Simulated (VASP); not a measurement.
```
CELL_PARAMETERS angstrom
      4.40971     0.00000     0.00000
      0.00000     4.40971     0.00000
      0.00000     0.00000     4.40971
ATOMIC_POSITIONS crystal
  Tl 0.00000 0.00000 0.00000
  Sc 0.00000 0.50000 0.50000
  Sc 0.50000 0.00000 0.50000
  Sc 0.50000 0.50000 0.00000
  B  0.50000 0.50000 0.50000
```

Calculation: LDA (Ceperley-Alder, Perdew-Zunger), VASP's LDA PAW potentials (set 64) (plane waves; VASP 6.6.1). Numerical set-up: 400 eV cut-off, 5×5×5 Γ-centred mesh, Gaussian smearing of 0.10 eV, potentials Tl_d Sc_sv B.

At this cut-off the stress carries a Pulay error, which pulls relaxed volumes low. Energy and stress use the plane-wave basis of the starting cell.

### Question
The ions, cell shape and volume are relaxed. What does this cell relax into?

### Answer

```
CELL_PARAMETERS angstrom
      4.57906     0.00000     0.00000
      0.00000     4.57906     0.00000
      0.00000     0.00000     4.57906
ATOMIC_POSITIONS crystal
  Tl 0.00000 0.00000 0.00000
  Sc 0.00000 0.50000 0.50000
  Sc 0.50000 0.00000 0.50000
  Sc 0.50000 0.50000 0.00000
  B  0.50000 0.50000 0.50000
```
Space group Pm-3m (221), at a tolerance of 0.03 Å.

### Question
How do energy and volume change from the first to the last step?

### Answer
The energy (σ→0) changes by -70.6 meV/atom and the volume by +12.0 %, in 3 ionic steps.

The structure comes from a measured Sc3TlB entry of the Crystallography Open Database, whose conditions weren't checked. Its cell was scaled before this run, so the starting volume isn't the measured one, and the change in volume is no measure of LDA's error. Symmetry was kept, so distortions that lower it aren't found. The run is one of a series of settings (EDIFFG = -0.01, IBRION = 2, ISIF = 3, NSW = 50 against the base run), some of them coarse on purpose. The electron count is odd and the run is not spin-polarised, which forces a metal.
